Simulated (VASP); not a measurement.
# Initial- and final-state core-level shifts of Cr2Ru3, part 2 of 5

Aim: how the core levels of Cr2Ru3 differ from atom to atom, with and without the screening of the hole.

VASP 6.6.1, plane waves and PAW; the level of theory is named at each step.

So far: Starting point; Relaxation.

### 2. Relaxation (continued)

Level of this step: PBEsol, spin-polarised from a ferromagnetic start; plane waves and PAW (Cr_pv, Ru_pv) (VASP).

OUTCAR, selected parts (step 2):

```text
ion  position               nearest neighbor table
   1  0.000  0.000  0.690-  12 2.65   9 2.65  11 2.65   2 2.72   2 2.72   3 2.72   4 2.72   3 2.72
                             4 2.72
   2  0.500  0.000  0.690-  11 2.65  10 2.65  12 2.65   1 2.72   1 2.72   3 2.72   4 2.72   4 2.72
                             3 2.72
   3  0.000  0.500  0.690-  10 2.65  11 2.65   9 2.65   4 2.72   4 2.72   1 2.72   2 2.72   2 2.72
                             1 2.72
   4  0.500  0.500  0.690-   9 2.65  12 2.65  10 2.65   3 2.72   3 2.72   1 2.72   2 2.72   1 2.72
                             2 2.72
   5  0.000  0.000  0.310-  20 2.65  17 2.65  19 2.65   6 2.72   6 2.72   7 2.72   8 2.72   7 2.72
                             8 2.72
   6  0.500  0.000  0.310-  19 2.65  18 2.65  20 2.65   5 2.72   5 2.72   7 2.72   8 2.72   8 2.72
                             7 2.72
   7  0.000  0.500  0.310-  18 2.65  19 2.65  17 2.65   8 2.72   8 2.72   5 2.72   6 2.72   6 2.72
                             5 2.72
   8  0.500  0.500  0.310-  17 2.65  20 2.65  18 2.65   7 2.72   7 2.72   5 2.72   6 2.72   5 2.72
                             6 2.72
   9  0.833  0.333  0.595-   4 2.65  16 2.65  13 2.65   1 2.65  15 2.65   3 2.65  10 2.72  10 2.72
                            11 2.72  12 2.72  11 2.72  12 2.72
  10  0.333  0.333  0.595-   3 2.65  15 2.65  14 2.65   2 2.65   4 2.65  16 2.65   9 2.72   9 2.72
                            11 2.72  12 2.72  12 2.72  11 2.72
  11  0.833  0.833  0.595-   2 2.65  14 2.65   3 2.65  15 2.65   1 2.65  13 2.65  12 2.72  12 2.72
                             9 2.72  10 2.72  10 2.72   9 2.72
  12  0.333  0.833  0.595-   1 2.65  13 2.65   4 2.65  16 2.65  14 2.65   2 2.65  11 2.72  11 2.72
                             9 2.72  10 2.72   9 2.72  10 2.72
  13  0.000  0.000  0.500-  12 2.65  20 2.65  17 2.65   9 2.65  19 2.65  11 2.65  14 2.72  14 2.72
                            15 2.72  16 2.72  15 2.72  16 2.72
  14  0.500  0.000  0.500-  11 2.65  19 2.65  18 2.65  10 2.65  12 2.65  20 2.65  13 2.72  13 2.72
                            15 2.72  16 2.72  16 2.72  15 2.72
  15  0.000  0.500  0.500-  10 2.65  18 2.65  11 2.65  19 2.65   9 2.65  17 2.65  16 2.72  16 2.72
                            13 2.72  14 2.72  14 2.72  13 2.72
  16  0.500  0.500  0.500-   9 2.65  17 2.65  12 2.65  20 2.65  18 2.65  10 2.65  15 2.72  15 2.72
                            13 2.72  14 2.72  13 2.72  14 2.72
  17  0.833  0.333  0.405-   8 2.65  16 2.65  13 2.65   5 2.65  15 2.65   7 2.65  18 2.72  18 2.72
                            19 2.72  20 2.72  19 2.72  20 2.72
  18  0.333  0.333  0.405-   7 2.65  15 2.65  14 2.65   6 2.65   8 2.65  16 2.65  17 2.72  17 2.72
                            19 2.72  20 2.72  20 2.72  19 2.72
  19  0.833  0.833  0.405-   6 2.65  14 2.65   7 2.65  15 2.65   5 2.65  13 2.65  20 2.72  20 2.72
                            17 2.72  18 2.72  18 2.72  17 2.72
  20  0.333  0.833  0.405-   5 2.65  13 2.65   8 2.65  16 2.65  14 2.65   6 2.65  19 2.72  19 2.72
                            17 2.72  18 2.72  17 2.72  18 2.72

  LATTYP: Found a hexagonal cell.
 ALAT       =     5.4400000000
 C/A-ratio  =     4.1470588235

 Subroutine GETGRP returns: Found 12 space group operations
 (whereof 12 operations were pure point group operations)

The static configuration has the point symmetry D_3h.

 Found      4 irreducible k-points:

   k-points           NKPTS =      4   k-points in BZ     NKDIM =      4   number of bands    NBANDS=    194

   dimension x,y,z NGX =    24 NGY =   24 NGZ =  100
   dimension x,y,z NGXF=    48 NGYF=   48 NGZF=  200

   ENCUT  =  330.0 eV  24.25 Ry    4.92 a.u.   8.06  8.06 33.42*2*pi/ulx,y,z

   NELECT =     264.0000    total number of electrons

 k-points in reciprocal lattice and weights: Automatic mesh
   0.00000000  0.00000000  0.00000000       0.062
   0.25000000 -0.00000000  0.00000000       0.375
   0.50000000 -0.00000000  0.00000000       0.188
   0.50000000  0.25000000  0.00000000       0.375

 average (electrostatic) potential at core
       1 -73.4087       2 -73.4087       3 -73.4087       4 -73.4087       5 -73.4087
       6 -73.4087       7 -73.4087       8 -73.4087       9 -76.9172      10 -76.9172
      11 -76.9172      12 -76.9172      13 -76.8718      14 -76.8718      15 -76.8718
      16 -76.8718      17 -76.9172      18 -76.9172      19 -76.9172      20 -76.9172

 E-fermi :   2.7546

 spin component 1
 k-point     1 :       0.0000    0.0000    0.0000
  band No.  band energies     occupation
    ...
    122       2.6542      0.92208
    123       2.6542      0.92208
    124       2.6542      0.92208
    125       2.7439      0.56026
    126       2.7439      0.56002
    127       2.7597      0.47087
    128       2.7597      0.47087
    129       2.7598      0.47073
    130       3.3170      0.00000
    131       3.4209      0.00000
    ...

 k-point     2 :       0.2500   -0.0000    0.0000
  band No.  band energies     occupation
    ...
    125       2.4692      0.99997
    126       2.4844      0.99993
    127       2.4996      0.99984
    128       2.6170      0.97411
    129       2.6983      0.78713
    130       2.8665      0.05671
    131       2.8665      0.05670
    132       2.8670      0.05587
    133       2.8670      0.05585
    134       2.8829      0.03478
    ...

 k-point     3 :       0.5000   -0.0000    0.0000
  band No.  band energies     occupation
    ...
    132       2.3820      1.00000
    133       2.4602      0.99998
    134       2.4602      0.99998
    135       2.6195      0.97194
    136       2.6195      0.97194
    137       2.9819      0.00065
    138       2.9819      0.00065
    139       3.3406      0.00000
    140       3.3406      0.00000
    141       3.3878      0.00000
    ...

 k-point     4 :       0.5000    0.2500    0.0000
  band No.  band energies     occupation
    ...
    131       2.4572      0.99999
    132       2.4622      0.99998
    133       2.5148      0.99965
    134       2.6836      0.84241
    135       2.8468      0.09616
    136       2.9133      0.01240
    137       2.9133      0.01240
    138       3.0255      0.00006
    139       3.3870      0.00000
    140       3.5150      0.00000
    ...

 spin component 2
 k-point     1 :       0.0000    0.0000    0.0000
  band No.  band energies     occupation
    ...
    122       2.6542      0.92208
    123       2.6542      0.92207
    124       2.6542      0.92207
    125       2.7439      0.56024
    126       2.7439      0.56000
    127       2.7598      0.47082
    128       2.7598      0.47082
    129       2.7598      0.47069
    130       3.3170      0.00000
    131       3.4209      0.00000
    ...

 k-point     2 :       0.2500   -0.0000    0.0000
  band No.  band energies     occupation
    ...
    125       2.4692      0.99997
    126       2.4844      0.99993
    127       2.4996      0.99984
    128       2.6170      0.97411
    129       2.6983      0.78701
    130       2.8665      0.05669
    131       2.8665      0.05669
    132       2.8670      0.05586
    133       2.8671      0.05584
    134       2.8829      0.03478
    ...

  energy-cutoff  :      330.00
  volume of cell :      578.19
      direct lattice vectors                 reciprocal lattice vectors
     5.440000000  0.000000000  0.000000000     0.183823529 -0.106130564  0.000000000
     2.720000000  4.711178197  0.000000000     0.000000000  0.212261128  0.000000000
     0.000000000  0.000000000 22.560000000     0.000000000  0.000000000  0.044326241

 POSITION                                       TOTAL-FORCE (eV/Angst)
 -----------------------------------------------------------------------------------
      0.00000      0.00000     15.35467        -0.000000      0.000000     -0.029391
      2.72000      0.00000     15.35467        -0.000000     -0.000000     -0.029391
      1.36000      2.35559     15.35467        -0.000000      0.000000     -0.029391
      4.08000      2.35559     15.35467         0.000000     -0.000000     -0.029391
      0.00000      0.00000      7.20533         0.000000      0.000000      0.029391
      2.72000      0.00000      7.20533        -0.000000      0.000000      0.029391
      1.36000      2.35559      7.20533         0.000000      0.000000      0.029391
      4.08000      2.35559      7.20533        -0.000000     -0.000000      0.029391
      5.44000      1.57039     13.43644        -0.000000      0.000000      0.011345
      2.72000      1.57039     13.43644         0.000000     -0.000000      0.011345
      6.80000      3.92598     13.43644         0.000000     -0.000000      0.011345
      4.08000      3.92598     13.43644         0.000000     -0.000000      0.011345
      0.00000      0.00000     11.28000         0.000000      0.000000     -0.000000
      2.72000      0.00000     11.28000         0.000000      0.000000     -0.000000
      1.36000      2.35559     11.28000         0.000000      0.000000     -0.000000
      4.08000      2.35559     11.28000         0.000000      0.000000     -0.000000
      5.44000      1.57039      9.12356        -0.000000     -0.000000     -0.011345
      2.72000      1.57039      9.12356        -0.000000     -0.000000     -0.011345
      6.80000      3.92598      9.12356         0.000000     -0.000000     -0.011345
      4.08000      3.92598      9.12356         0.000000      0.000000     -0.011345
 -----------------------------------------------------------------------------------
    total drift:                                0.000031      0.000018      0.000011

  FREE ENERGIE OF THE ION-ELECTRON SYSTEM (eV)
  ---------------------------------------------------
  free  energy   TOTEN  =      -190.5162372560 eV

  energy  without entropy=     -190.4147343160  energy(sigma->0) =     -190.46548579

 reached required accuracy - stopping structural energy minimisation

 total charge
# of ion       s       p       d       tot
------------------------------------------
    1        0.388   6.244   4.169  10.800
    2        0.388   6.244   4.169  10.800
    3        0.388   6.244   4.169  10.800
    4        0.388   6.244   4.169  10.800
    5        0.388   6.244   4.169  10.800
    6        0.388   6.244   4.169  10.800
    7        0.388   6.244   4.169  10.800
    8        0.388   6.244   4.169  10.800
    9        0.419   6.320   5.990  12.730
   10        0.419   6.320   5.990  12.730
   11        0.419   6.320   5.990  12.730
   12        0.419   6.320   5.990  12.730
   13        0.395   6.293   5.957  12.645
   14        0.395   6.293   5.957  12.645
   15        0.395   6.293   5.957  12.645
   16        0.395   6.293   5.957  12.645
   17        0.419   6.320   5.990  12.730
   18        0.419   6.320   5.990  12.730
   19        0.419   6.320   5.990  12.730
   20        0.419   6.320   5.990  12.730
--------------------------------------------------
tot          8.035 125.685 105.102 238.822

 magnetization (x)
# of ion       s       p       d       tot
------------------------------------------
    1        0.000   0.000   0.000   0.000
    2        0.000   0.000   0.000   0.000
    3        0.000   0.000   0.000   0.000
    4        0.000   0.000   0.000   0.000
    5        0.000   0.000   0.000   0.000
    6        0.000   0.000   0.000   0.000
    7        0.000   0.000   0.000   0.000
    8        0.000   0.000   0.000   0.000
    9       -0.000   0.000  -0.000  -0.000
   10       -0.000   0.000  -0.000  -0.000
   11       -0.000   0.000  -0.000  -0.000
   12       -0.000   0.000  -0.000  -0.000
   13       -0.000  -0.000   0.000  -0.000
   14       -0.000  -0.000   0.000  -0.000
   15       -0.000  -0.000   0.000  -0.000
   16       -0.000  -0.000   0.000  -0.000
   17       -0.000   0.000  -0.000  -0.000
   18       -0.000   0.000  -0.000  -0.000
   19       -0.000   0.000  -0.000  -0.000
   20       -0.000   0.000  -0.000  -0.000
--------------------------------------------------
tot          0.000   0.000   0.000   0.000

[... 2 further parts left out ...]
```

CONTCAR:

```
Cr2Ru3
   1.00000000000000
     5.4400000000000004    0.0000000000000000    0.0000000000000000
     2.7200000000000002    4.7111781965999997    0.0000000000000000
     0.0000000000000000    0.0000000000000000   22.5599999999999987
  Cr              Ru
     8    12
Selective dynamics
Direct
     0.0000000000000000    0.0000000000000000    0.6806148243559121   T   T   T
     0.5000000000000000    0.0000000000000000    0.6806148243559121   T   T   T
     0.0000000000000000    0.5000000000000000    0.6806148243559121   T   T   T
     0.5000000000000000    0.5000000000000000    0.6806148243559121   T   T   T
     0.0000000000000000    0.0000000000000000    0.3193851756440879   T   T   T
     0.5000000000000000    0.0000000000000000    0.3193851756440879   T   T   T
     0.0000000000000000    0.5000000000000000    0.3193851756440879   T   T   T
     0.5000000000000000    0.5000000000000000    0.3193851756440879   T   T   T
     0.8333333329999988    0.3333333329999988    0.5955869356440688   T   T   T
     0.3333333329999988    0.3333333329999988    0.5955869356440688   T   T   T
     0.8333333329999988    0.8333333329999988    0.5955869356440688   T   T   T
     0.3333333329999988    0.8333333329999988    0.5955869356440688   T   T   T
     0.0000000000000000    0.0000000000000000    0.5000000000000000   F   F   F
     0.5000000000000000    0.0000000000000000    0.5000000000000000   F   F   F
     0.0000000000000000    0.5000000000000000    0.5000000000000000   F   F   F
     0.5000000000000000    0.5000000000000000    0.5000000000000000   F   F   F
     0.8333333329999988    0.3333333329999988    0.4044130643559310   T   T   T
     0.3333333329999988    0.3333333329999988    0.4044130643559310   T   T   T
     0.8333333329999988    0.8333333329999988    0.4044130643559310   T   T   T
     0.3333333329999988    0.8333333329999988    0.4044130643559310   T   T   T
```

The moments of the start collapse, so the state is non-magnetic; other starts or orders were not tried. The PAW data sets were made with PBE, which is usual practice but a small mismatch for other functionals. The run keeps the 12 symmetry operations of its start, so it cannot find a distortion of lower symmetry.

Relaxation path:

```csv
step,energy less that of the first step (eV),largest force (eV/Å)
1,0.0000,0.8662
2,-0.3003,0.6155
3,-0.4887,0.1437
4,-1.5524,0.5560
5,-1.5710,0.5001
6,-1.6495,0.3304
7,-1.7161,0.2661
8,-1.6556,0.5289
9,-1.7257,0.3252
10,-1.7509,0.1212
11,-1.7536,0.0294
```

The atoms that moved most (Å):

```csv
atom,dx,dy,dz,length
Cr1,0.000,0.000,-0.205,0.205
Cr2,0.000,0.000,-0.205,0.205
Cr3,0.000,0.000,-0.205,0.205
Cr4,0.000,0.000,-0.205,0.205
Cr5,0.000,0.000,0.205,0.205
Cr6,0.000,0.000,0.205,0.205
Cr7,0.000,0.000,0.205,0.205
Cr8,0.000,0.000,0.205,0.205
```

The relaxed structure:

```
Cr Ru
1.0
     5.44000    0.00000    0.00000
     2.72000    4.71118    0.00000
     0.00000    0.00000   22.56000
Cr Ru
8 12
Direct
  0.00000 0.00000 0.68061
  0.50000 0.00000 0.68061
  0.00000 0.50000 0.68061
  0.50000 0.50000 0.68061
  0.00000 0.00000 0.31939
  0.50000 0.00000 0.31939
  0.00000 0.50000 0.31939
  0.50000 0.50000 0.31939
  0.83333 0.33333 0.59559
  0.33333 0.33333 0.59559
  0.83333 0.83333 0.59559
  0.33333 0.83333 0.59559
  0.00000 0.00000 0.50000
  0.50000 0.00000 0.50000
  0.00000 0.50000 0.50000
  0.50000 0.50000 0.50000
  0.83333 0.33333 0.40441
  0.33333 0.33333 0.40441
  0.83333 0.83333 0.40441
  0.33333 0.83333 0.40441
```

Numbers from this step:

```
free energy (TOTEN)     : -190.5162 eV
energy at zero smearing : -190.4655 eV
Fermi energy            : 2.755 eV
```

The spin moment in the PAW sphere vanishes on all atoms.

The forces on the free atoms are under 0.05 eV/Å.

Wall times in the study that this comes from, which may hold more runs than are used here (VASP, PBEsol, spin-polarised, Cr2Ru3, 20 atoms, k-mesh 4×4×1, cutoff 330 eV), all on 8 MPI ranks of AMD EPYC 7R43 (Zen 3), shared host:

| run | runs | wall time |
| --- | --- | --- |
| relaxation of atoms | 1 | 19 min |
| SCF | 1 | 81 s |
| SCF, with a core hole | 4 | 66 s to 2.2 min each |

[end of part 2 of 5]

[Lines on the potential files, build, host, timing and source positions are cut from VASP's logs without a mark.]

[Logs are printed without paths, hosts, clocks, repeated set-up lines and the standing remarks that a program may print on its own settings, such as how far it seeks lower states.]

[Hosts, paths, dates, database ids (printed as entryN), source tags and the programs' standing remarks are cut or masked in the printed files.]
